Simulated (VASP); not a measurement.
A 71-atom supercell of GaN (wurtzite) holds N vacancy in charge state +2. Its atoms are relaxed twice in PBE, with the total moment held at 1 and at 3 μB, and the energies compared are single-point HSE06 values at those fixed positions. Method: HSE06 screened hybrid, VASP's PBE PAW potentials (set 64) (plane waves; VASP 6.6.1). Run with PREC = Normal, LREAL = Auto, ISYM = 0, NELECT = 281.0, EDIFF = 1E-5, 400 eV cut-off, 1×1×1 Γ-centred mesh, Gaussian smearing of 0.050 eV, potentials Ga N.

The cell is charged, with a uniform compensating background. The supercell is sampled at Γ alone, which is coarse: total energies, pressure and levels can be off, energies of defects by several tenths of an eV.

Question: Which spin state lies lower, and by how much?

Answer: The state with 1 μB lies lower, by 2.97 eV.

The cell is a supercell with a defect, built from GaN (wurtzite). The cell's shape comes from a PBE relaxation.
